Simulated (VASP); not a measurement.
# SiNi3 with LDA: from relaxation to properties

Wanted: the relaxed cell of SiNi3 and its properties. The steps: magnetic order: ferromagnetic, magnetic order: antiferromagnetic within the cell, magnetic order: antiferromagnetic, q = (0, 0, 1/2), magnetic order: antiferromagnetic, q = (1/2, 1/2, 1/2), magnetic order: antiferromagnetic, q = (1/2, 1/2, 0), the orders side by side, relaxing cell and atoms (LDA), second relaxation, single point with fields (LDA), bands along the symmetry lines (LDA), density of states (LDA), volume scan with LDA, fit for LDA, independent-particle dielectric function (LDA) and bands along the symmetry lines (LDA), changed input. The start is a computed cell from the Materials Project.

Calculated with VASP 6.6.1; LDA, spin-polarised from a ferromagnetic start; plane waves and PAW (Si, Ni), in the first sound run; inputs show where later runs differ.

Most raw output is cut from this account.

### Step 1. Starting point

The structure is cubic, space group Pm-3m (No. 221). The conventional cell has a = 3.464 Å, b = 3.464 Å, c = 3.464 Å, α = 90.00°, β = 90.00°, γ = 90.00°. Nearest to Si lie 12 Ni at 2.45 Å. Ni has 4 Si at 2.45 Å and 8 Ni at 2.45 Å nearest. Farther neighbours are not listed.

Coordinates:

```
Si Ni
1.0
     3.46374    0.00000    0.00000
     0.00000    3.46374    0.00000
     0.00000    0.00000    3.46374
Si Ni
1 3
Direct
  0.00000 0.00000 0.00000
  0.00000 0.50000 0.50000
  0.50000 0.50000 0.00000
  0.50000 0.00000 0.50000
```

### Step 2. Magnetic order: ferromagnetic

The properties of a magnet depend on its order, so a few collinear patterns are compared first on the cell as listed, beginning with all moments parallel. LDA, the lowest rung, knows the local density alone.

INCAR reads:

```
SYSTEM = SiNi3
PREC = Accurate
ENCUT = 400
EDIFF = 1E-06
NELM = 100
ISMEAR = 1
SIGMA = 0.2
LREAL = .FALSE.
ALGO = Normal
GGA = CA
NBANDS = 27
ISPIN = 2
MAGMOM = 0 1 1 1
LASPH = .TRUE.
LMAXMIX = 4
LORBIT = 11
LWAVE = .FALSE.
LCHARG = .FALSE.
KPAR = 8
ISIF = 2
```

POSCAR reads:

```
SiNi3
1.0
    3.4637400600      0.0000000000      0.0000000000
    0.0000000000      3.4637400600      0.0000000000
    0.0000000000      0.0000000000      3.4637400600
Si Ni
1 3
Direct
    0.0000000000      0.0000000000      0.0000000000
    0.0000000000      0.5000000000      0.5000000000
    0.5000000000      0.5000000000      0.0000000000
    0.5000000000      0.0000000000      0.5000000000
```

KPOINTS reads:

```
Automatic mesh
0
Gamma
7 7 7
0 0 0
```

PAW data sets: Si and Ni (LDA family, release 64).

Command:

```
mpirun -np 8 vasp_std
```

The job ended after 11 s (8 MPI ranks of AMD EPYC 7R43, shared host; peak memory 0.98 GiB).

The k-mesh is coarse for a metal. At this level the cell is under a tension of 7.7 GPa, so at these settings it is away from equilibrium.

Numbers from this step:

```yaml
scf_cycles: 14
electrons: 34
bands: 27
irreducible_k_points: 20
symmetry_operations: 48
free_energy_toten: -27.90 eV
energy_at_zero_smearing: -27.90 eV
fermi_energy: 10.97 eV
pressure: -7.699 GPa
metallic: yes
```

The spin moment in the PAW sphere vanishes on all atoms.

The moments fall under 0.1 μB, and the mesh shows no gap.

### Step 3. Magnetic order: antiferromagnetic within the cell

This step: LDA, spin-polarised from a ferrimagnetic start; plane waves and PAW (Si, Ni) (VASP 6.6.1).

Next, a pattern with opposite moments.

INCAR: that of step 2 with these lines changed.

```diff
@@ -10,5 +10,5 @@
 GGA = CA
-NBANDS = 27
+NBANDS = 26
 ISPIN = 2
-MAGMOM = 0 1 1 1
+MAGMOM = 0 1 -1 1
 LASPH = .TRUE.
```

POSCAR is that of step 2.

KPOINTS is that of step 2.

Command:

```
mpirun -np 8 vasp_std
```

The job ended after 14 s (8 MPI ranks; peak memory 1.1 GiB).

This step gave:

- SCF cycles: 16
- bands: 26
- irreducible k-points: 40
- symmetry operations: 16
- pressure: -7.743 GPa

The energy lies +0.0 meV an atom from the first pattern, a difference of sampling, since both runs hold the same state. The moments fall under 0.1 μB, and the mesh shows no gap.

### Step 4. Magnetic order: antiferromagnetic, q = (0, 0, 1/2)

This step: LDA, spin-polarised from an antiferromagnetic start; plane waves and PAW (Si, Ni) (VASP 6.6.1).

System of this step: SiNi3. The structure is cubic, space group Pm-3m (No. 221). Conventional cell: a = 3.464 Å, b = 3.464 Å, c = 3.464 Å, α = 90.00°, β = 90.00°, γ = 90.00°. Nearest to Si lie 12 Ni at 2.45 Å. Ni has 8 Ni at 2.45 Å and 4 Si at 2.45 Å nearest. Nearest to Ni lie 8 Ni at 2.45 Å and 4 Si at 2.45 Å. Farther neighbours are not listed.

Next, a pattern with opposite moments, which needs a doubled cell; q is given in the reciprocal vectors of the primitive cell.

INCAR: that of step 3 with these lines changed.

```diff
@@ -10,5 +10,5 @@
 GGA = CA
-NBANDS = 26
+NBANDS = 46
 ISPIN = 2
-MAGMOM = 0 1 -1 1
+MAGMOM = 0 0 1 -1 1 -1 1 -1
 LASPH = .TRUE.
```

POSCAR reads:

```
SiNi3
1.0
    3.4637400600      0.0000000000      0.0000000000
    0.0000000000      3.4637400600      0.0000000000
    0.0000000000      0.0000000000      6.9274801200
Si Ni
2 6
Direct
    0.0000000000      0.0000000000      0.0000000000
    0.0000000000      0.0000000000      0.5000000000
    0.0000000000      0.5000000000      0.2500000000
    0.0000000000      0.5000000000      0.7500000000
    0.5000000000      0.5000000000      0.0000000000
    0.5000000000      0.5000000000      0.5000000000
    0.5000000000      0.0000000000      0.2500000000
    0.5000000000      0.0000000000      0.7500000000
```

KPOINTS reads:

```
Automatic mesh
0
Gamma
7 7 4
0 0 0
```

Command:

```
mpirun -np 8 vasp_std
```

It took 38 s on 8 MPI ranks; peak memory 1.8 GiB.

Numbers from this step:

```yaml
electrons: 68
bands: 46
irreducible_k_points: 30
symmetry_operations: 8
free_energy_toten: -55.8021 eV
energy_at_zero_smearing: -55.8056 eV
pressure: -7.714 GPa
```

The spin moment in the PAW sphere vanishes on all atoms.

The energy lies +0.4 meV an atom from the first pattern, a difference of sampling, since both runs hold the same state. The moments fall under 0.1 μB, and the mesh shows no gap.

### Step 5. Magnetic order: antiferromagnetic, q = (1/2, 1/2, 1/2)

INCAR is that of step 4.

POSCAR reads:

```
SiNi3
1.0
    6.9274801200      0.0000000000      0.0000000000
    3.4637400600      3.4637400600      0.0000000000
    3.4637400600      0.0000000000      3.4637400600
Si Ni
2 6
Direct
    0.0000000000      0.0000000000      0.0000000000
    0.5000000000      0.0000000000      0.0000000000
    0.5000000000      0.5000000000      0.5000000000
    0.0000000000      0.5000000000      0.5000000000
    0.0000000000      0.5000000000      0.0000000000
    0.5000000000      0.5000000000      0.0000000000
    0.0000000000      0.0000000000      0.5000000000
    0.5000000000      0.0000000000      0.5000000000
```

KPOINTS reads:

```
Automatic mesh
0
Gamma
7 7 7
0 0 0
```

Command:

```
mpirun -np 8 vasp_std
```

Wall time 55 s (8 MPI ranks); peak memory 2.1 GiB.

Numbers from this step:

```yaml
scf_cycles: 15
irreducible_k_points: 44
symmetry_operations: 12
free_energy_toten: -55.7971 eV
energy_at_zero_smearing: -55.8010 eV
fermi_energy: 10.98 eV
pressure: -7.746 GPa
```

The energy lies +1.0 meV an atom from the first pattern, a difference of sampling, since both runs hold the same state. The moments fall under 0.1 μB, and the mesh shows no gap.

### Step 6. Magnetic order: antiferromagnetic, q = (1/2, 1/2, 0)

INCAR is that of step 5.

POSCAR reads:

```
SiNi3
1.0
    6.9274801200      0.0000000000      0.0000000000
    3.4637400600      3.4637400600      0.0000000000
    0.0000000000      0.0000000000      3.4637400600
Si Ni
2 6
Direct
    0.0000000000      0.0000000000      0.0000000000
    0.5000000000      0.0000000000      0.0000000000
    0.7500000000      0.5000000000      0.5000000000
    0.2500000000      0.5000000000      0.5000000000
    0.0000000000      0.5000000000      0.0000000000
    0.5000000000      0.5000000000      0.0000000000
    0.2500000000      0.0000000000      0.5000000000
    0.7500000000      0.0000000000      0.5000000000
```

KPOINTS is that of step 5.

Command:

```
mpirun -np 8 vasp_std
```

Run time: 64 s. Hardware: 8 MPI ranks; peak memory 2.7 GiB.

This step gave:

```yaml
scf_cycles: 17
irreducible_k_points: 64
symmetry_operations: 4
free_energy_toten: -55.7998 eV
energy_at_zero_smearing: -55.8032 eV
fermi_energy: 10.97 eV
pressure: -7.734 GPa
```

The energy lies +0.7 meV an atom from the first pattern, a difference of sampling, since both runs hold the same state. The moments fall under 0.1 μB, and the mesh shows no gap.

### Step 7. The orders side by side

This step: collinear orders at LDA; plane waves and PAW (VASP 6.6.1).

Derived from the runs above.

Patterns, by row:

```csv
start,atoms,energy less that of the first (meV/atom),largest site moment (μB),end state
ferromagnetic,4,0,0,non-magnetic
antiferromagnetic within the cell,4,0,0,non-magnetic
"antiferromagnetic, q = (0, 0, 1/2)",8,0.4,0,non-magnetic
"antiferromagnetic, q = (1/2, 1/2, 1/2)",8,1,0,non-magnetic
"antiferromagnetic, q = (1/2, 1/2, 0)",8,0.7,0,non-magnetic
```

All patterns lost their moments. Runs that ended non-magnetic differ by up to 1.0 meV an atom among themselves, which is the error from the unlike meshes of the cells. The session goes on with moments started at or near zero.

### Step 8. Relaxing cell and atoms (LDA)

This step: LDA, zero-moment start; plane waves and PAW (Si, Ni) (VASP 6.6.1).

System of this step: SiNi3. It takes space group Pm-3m (No. 221, cubic). Conventional cell: a = 3.464 Å, b = 3.464 Å, c = 3.464 Å, α = 90.00°, β = 90.00°, γ = 90.00°. Nearest to Si lie 12 Ni at 2.45 Å. Nearest to Ni lie 4 Si at 2.45 Å and 8 Ni at 2.45 Å. Farther neighbours are not listed.

The start need not lie at this functional's minimum. ISIF = 3 frees volume, shape and positions, and EDIFFG sets the threshold on forces and stress at which the search stops.

INCAR: that of step 6 with these lines changed.

```diff
@@ -10,5 +10,5 @@
 GGA = CA
-NBANDS = 46
+NBANDS = 25
 ISPIN = 2
-MAGMOM = 0 0 1 -1 1 -1 1 -1
+MAGMOM = -0 0 0 0
 LASPH = .TRUE.
@@ -19,2 +19,5 @@
 KPAR = 8
-ISIF = 2
+IBRION = 2
+NSW = 60
+ISIF = 3
+EDIFFG = -0.01
```

POSCAR reads:

```
SiNi3
1.0
    3.4637400600      0.0000000000      0.0000000000
    0.0000000000      3.4637400600      0.0000000000
    0.0000000000      0.0000000000      3.4637400600
Si Ni
1 3
Direct
    0.0000000000      0.0000000000      0.0000000000
    0.0000000000      0.5000000000      0.5000000000
    0.5000000000      0.5000000000      0.0000000000
    0.5000000000      0.0000000000      0.5000000000
```

KPOINTS reads:

```
Automatic mesh
0
Gamma
8 8 8
0 0 0
```

Command:

```
mpirun -np 8 vasp_std
```

Run time: 21 s. Hardware: 8 MPI ranks; peak memory 1.1 GiB.

This run allows spin, but its moments start at zero, where symmetry between the spins tends to hold them, although Ni can carry a moment. The run keeps the 48 symmetry operations of its start, so it cannot find a distortion of lower symmetry.

Step by step:

```csv
step,energy less that of the first step (eV),largest force (eV/Å),pressure (GPa),volume (Å³)
1,0.0000,0.0000,-7.77,41.56
2,0.0278,0.0000,12.08,38.60
3,-0.0323,0.0000,-0.20,40.27
4,-0.0323,0.0000,0.09,40.24
```

```csv
"conventional cell, symmetrised",before,after,change
a (Å),3.464,3.427,-1.1 %
b (Å),3.464,3.427,-1.1 %
c (Å),3.464,3.427,-1.1 %
volume (Å³/atom),10.39,10.06,-3.2 %
```

Final coordinates:

```cif
data_structure
_symmetry_space_group_name_H-M 'P 1'
_symmetry_Int_Tables_number 1
_cell_length_a 3.4268
_cell_length_b 3.4268
_cell_length_c 3.4268
_cell_angle_alpha 90.000
_cell_angle_beta 90.000
_cell_angle_gamma 90.000
_cell_volume 40.24
loop_
_atom_site_label
_atom_site_type_symbol
_atom_site_fract_x
_atom_site_fract_y
_atom_site_fract_z
_atom_site_occupancy
Si1 Si 0.00000 0.00000 0.00000 1
Ni2 Ni 0.00000 0.50000 0.50000 1
Ni3 Ni 0.50000 0.50000 0.00000 1
Ni4 Ni 0.50000 0.00000 0.50000 1
```

Numbers from this step:

* electrons: 34
* bands: 25
* irreducible k-points: 35
* symmetry operations: 48
* free energy (TOTEN): -27.93 eV
* energy at zero smearing: -27.93 eV
* Fermi energy: 11.48 eV
* pressure: 0.08598 GPa
* SCF cycles over all ionic steps: 36

It ends with forces that vanish by symmetry and a pressure of 0.09 GPa.

### Step 9. Second relaxation

The basis stayed that of the start cell while the cell moved. A rerun from the cell reached resets it; the error of the finite cutoff stays.

INCAR is that of step 8.

POSCAR reads:

```
SiNi3
1.0
    3.4268087615      0.0000000000      0.0000000000
    0.0000000000      3.4268087615      0.0000000000
    0.0000000000      0.0000000000      3.4268087615
Si Ni
1 3
Direct
    0.0000000000      0.0000000000      0.0000000000
    0.0000000000      0.5000000000      0.5000000000
    0.5000000000      0.5000000000      0.0000000000
    0.5000000000      0.0000000000      0.5000000000
```

KPOINTS is that of step 8.

Command:

```
mpirun -np 8 vasp_std
```

The job ended after 8.2 s (8 MPI ranks; peak memory 1.1 GiB).

Little changed from the start: no atom moved by 0.005 Å and no cell edge by 0.1 %.

Numbers from this step:

- pressure: -0.07893 GPa
- SCF cycles over all ionic steps: 14

It ends with forces that vanish by symmetry and a pressure of -0.08 GPa. The volume moved by under 0.01 %: the run met its threshold at the first step.

### Step 10. Single point with fields (LDA)

The relaxed cell gets a fresh self-consistent run, on a basis set for its own volume, to fix the density and to check the remaining stress.

INCAR: that of step 9 with these lines changed.

```diff
@@ -17,7 +17,5 @@
 LWAVE = .FALSE.
-LCHARG = .FALSE.
-KPAR = 8
-IBRION = 2
-NSW = 60
-ISIF = 3
-EDIFFG = -0.01
+LCHARG = .TRUE.
+ISIF = 2
+LELF = .TRUE.
+LVHAR = .TRUE.
```

POSCAR is that of step 9.

KPOINTS is that of step 9.

Command:

```
mpirun -np 8 vasp_std
```

Wall time 14 s (8 MPI ranks); peak memory 0.68 GiB; 1.8 min of CPU time.

With spin, VASP writes an ELF for each channel.

This step gave:

```yaml
scf_cycles: 14
bands: 32
pressure: -0.002406 GPa
```

Valence electrons inside each PAW sphere by angular momentum. Sphere charges, by row:

```csv
atom,s (e),p (e),d (e),tot (e)
Si1,0.736,0.862,0,1.598
Ni2,0.521,0.644,8.465,9.63
Ni3,0.521,0.644,8.465,9.63
Ni4,0.521,0.644,8.465,9.63
```

ELF of up spins in the ac plane at fractional y = 0.000, with atoms of Si and Ni within 0.2 Å of it. It is the smooth field of the valence electrons, not physical close to the nuclei.

Values, 14 rows by 14 columns, each cell a mean:
```
0.12 0.22 0.41 0.55 0.52 0.38 0.27 0.23 0.28 0.41 0.54 0.53 0.37 0.19
0.30 0.40 0.54 0.60 0.50 0.35 0.25 0.22 0.26 0.38 0.54 0.60 0.52 0.37
0.50 0.55 0.61 0.57 0.42 0.29 0.23 0.22 0.24 0.31 0.46 0.59 0.60 0.53
0.53 0.54 0.53 0.43 0.31 0.25 0.20 0.17 0.20 0.26 0.34 0.46 0.54 0.54
0.41 0.41 0.37 0.29 0.24 0.15 0.07 0.05 0.08 0.17 0.26 0.31 0.38 0.41
0.28 0.28 0.26 0.24 0.18 0.07 0.01 0.00 0.02 0.08 0.20 0.24 0.26 0.28
0.22 0.23 0.22 0.21 0.15 0.04 0.00 0.02 0.00 0.05 0.17 0.22 0.22 0.23
0.26 0.26 0.24 0.23 0.17 0.06 0.01 0.00 0.01 0.07 0.20 0.23 0.25 0.27
0.38 0.38 0.34 0.28 0.23 0.13 0.06 0.04 0.07 0.15 0.25 0.29 0.35 0.38
0.51 0.52 0.49 0.39 0.29 0.23 0.17 0.15 0.18 0.24 0.31 0.42 0.50 0.52
0.53 0.57 0.60 0.54 0.39 0.28 0.23 0.21 0.24 0.29 0.43 0.57 0.60 0.55
0.35 0.44 0.57 0.60 0.49 0.34 0.24 0.22 0.26 0.37 0.53 0.61 0.54 0.41
0.15 0.25 0.44 0.57 0.52 0.38 0.26 0.23 0.28 0.41 0.54 0.55 0.40 0.22
0.07 0.15 0.35 0.53 0.51 0.38 0.26 0.22 0.28 0.41 0.53 0.50 0.30 0.12
```
Columns run along a (3.4 Å), rows up along c (3.4 Å). Atoms in or near the plane, at fractional coordinates: Si at (0.00, 0.00), Ni at (0.50, 0.50).

Electrostatic potential energy in the ac plane at fractional y = 0.000, with atoms of Si and Ni within 0.2 Å of it. With pseudopotentials it is smooth inside the atoms' cores, unlike the true potential.

Ten even steps from '0' (-101 eV) to '9' (1 eV), each cell a mean:
```
01479999999730
24689999999853
67899999999987
99999888899999
99998754579999
99998521258999
99997300148999
99997410258999
99998643578999
99999877889999
78899999999987
34689999999864
01489999999741
00379999999620
```
Columns run along a (3.4 Å; values clipped at the 3rd and 97th percentile), rows up along c (3.4 Å). Atoms in or near the plane, at fractional coordinates: Si at (0.00, 0.00), Ni at (0.50, 0.50).

Valence density in the ac plane at fractional y = 0.000, with atoms of Si and Ni within 0.2 Å of it. It is the smooth field of the valence electrons, not physical close to the nuclei.

Values in e/Å³, 14 rows by 14 columns, each cell a mean:
```
 0  0  0  0  0  0  0  0  0  0  0  0  0  0
 0  0  0  0  0  0  0  0  0  0  0  0  0  0
 0  0  0  0  0  0  0  0  0  0  0  0  0  0
 0  0  0  0  0  1  1  1  1  1  0  0  0  0
 0  0  0  0  1  2  4  4  3  2  1  0  0  0
 0  0  0  0  1  4  8 10  7  3  1  0  0  0
 0  0  0  0  2  5 11 13 10  4  1  0  0  0
 0  0  0  0  1  4  8 11  8  4  1  0  0  0
 0  0  0  0  1  2  4  5  4  2  1  0  0  0
 0  0  0  0  0  1  1  2  1  1  0  0  0  0
 0  0  0  0  0  0  0  0  0  0  0  0  0  0
 0  0  0  0  0  0  0  0  0  0  0  0  0  0
 0  0  0  0  0  0  0  0  0  0  0  0  0  0
 0  0  0  0  0  0  0  0  0  0  0  0  0  0
```
Columns run along a (3.4 Å), rows up along c (3.4 Å). Atoms in or near the plane, at fractional coordinates: Si at (0.00, 0.00), Ni at (0.50, 0.50).

In this run the pressure is 0.00 GPa, small enough to go on.

### Step 11. Bands along the symmetry lines (LDA)

The mesh alone shows little of the dispersion and can miss band extrema, so KPOINTS_OPT adds a path through the symmetry points after the self-consistent cycle.

INCAR: that of step 10 with these lines changed.

```diff
@@ -10,3 +10,3 @@
 GGA = CA
-NBANDS = 25
+NBANDS = 33
 ISPIN = 2
@@ -17,5 +17,3 @@
 LWAVE = .FALSE.
-LCHARG = .TRUE.
-ISIF = 2
-LELF = .TRUE.
-LVHAR = .TRUE.
+LCHARG = .FALSE.
+KPAR = 8
```

POSCAR is that of step 10.

KPOINTS is that of step 10.

KPOINTS_OPT reads:

```
Line mode
16
Line-mode
Reciprocal
  0.00000000   0.00000000   0.00000000 GAMMA
  0.00000000   0.50000000   0.00000000 X

  0.00000000   0.50000000   0.00000000 X
  0.50000000   0.50000000   0.00000000 M

  0.50000000   0.50000000   0.00000000 M
  0.00000000   0.00000000   0.00000000 GAMMA

  0.00000000   0.00000000   0.00000000 GAMMA
  0.50000000   0.50000000   0.50000000 R

  0.50000000   0.50000000   0.50000000 R
  0.00000000   0.50000000   0.00000000 X

  0.50000000   0.50000000   0.00000000 M
  0.50000000   0.50000000   0.50000000 R
```

Command:

```
mpirun -np 8 vasp_std
```

Run time: 23 s. Hardware: 8 MPI ranks; peak memory 1.4 GiB.

Numbers from this step:

```
bands    : 33
pressure : 0.01960 GPa
```

Both spin channels agree. The electronic bands at the labelled points (eV, zero at the Fermi level; # counts the bands kept):

```csv
point,#14,#15,#16,#17,#18,#19,#20,#21
Γ,-0.65,-0.65,-0.29,0.05,0.05,0.05,5.49,6.74
0.47 of the way,-0.85,-0.68,-0.55,0.05,1.35,1.35,5.86,6.55
X,-1.40,-1.24,-0.57,0.05,3.92,3.92,5.48,5.48
0.53 of the way,-1.28,-0.93,-0.87,-0.56,1.43,2.02,4.74,6.32
M,-1.54,-1.21,-1.10,-1.05,0.76,0.76,6.07,6.72
0.47 of the way,-0.99,-0.97,-0.55,-0.40,0.72,2.96,4.28,6.29
Γ,-0.65,-0.65,-0.29,0.05,0.05,0.05,5.49,6.74
0.53 of the way,-1.10,-1.10,-0.27,-0.15,0.79,0.79,4.56,5.98
R,-1.36,-1.36,-0.48,-0.21,-0.21,-0.21,1.54,4.36
0.47 of the way,-1.20,-1.10,-0.91,-0.30,0.86,1.33,2.56,4.55
X,-1.40,-1.24,-0.57,0.05,3.92,3.92,5.48,5.48
jump to M,-1.54,-1.21,-1.10,-1.05,0.76,0.76,6.07,6.72
0.47 of the way,-1.28,-1.17,-1.17,-0.57,0.33,0.33,3.01,5.59
R,-1.36,-1.36,-0.48,-0.21,-0.21,-0.21,1.54,4.36
```

Of the projections kept (Si, Ni), the largest for each band there; the rest of the weight can lie on other orbitals:

```csv
point,#14,#15,#16,#17,#18,#19,#20,#21
Γ,Ni 1.00,Ni 1.00,Ni 1.00,Ni 1.00,Ni 1.00,Ni 1.00,Ni 0.63,Ni 1.00
X,Ni 1.00,Ni 1.00,Ni 1.00,Ni 1.00,Ni 0.62,Ni 0.62,Ni 1.00,Ni 1.00
M,Ni 1.00,Ni 1.00,Ni 0.97,Ni 1.00,Ni 0.96,Ni 0.96,Ni 0.52,Ni 0.63
Γ,Ni 1.00,Ni 1.00,Ni 1.00,Ni 1.00,Ni 1.00,Ni 1.00,Ni 0.63,Ni 1.00
R,Ni 1.00,Ni 1.00,Ni 1.00,Ni 1.00,Ni 1.00,Ni 1.00,Ni 0.73,Ni 1.00
X,Ni 1.00,Ni 1.00,Ni 1.00,Ni 1.00,Ni 0.62,Ni 0.62,Ni 1.00,Ni 1.00
```

There is no gap at this level.

Of the bands kept, 3 cross the Fermi level on this path.

[end of part 1 of 2]

[Lines on the potential files, build, host, timing and source positions are cut from VASP's logs without a mark.]

[Logs are printed without paths, hosts, clocks, repeated set-up lines and the standing remarks that a program may print on its own settings, such as how far it seeks lower states.]

[Hosts, paths, dates, database ids (printed as entryN), source tags and the programs' standing remarks are cut or masked in the printed files.]

[A measured line is paired with the nearest computed mode of its activity, which favours agreement.]

[In band tables of VASP the shares of atoms and orbitals are scaled to a sum of 1 inside the atoms' spheres.]
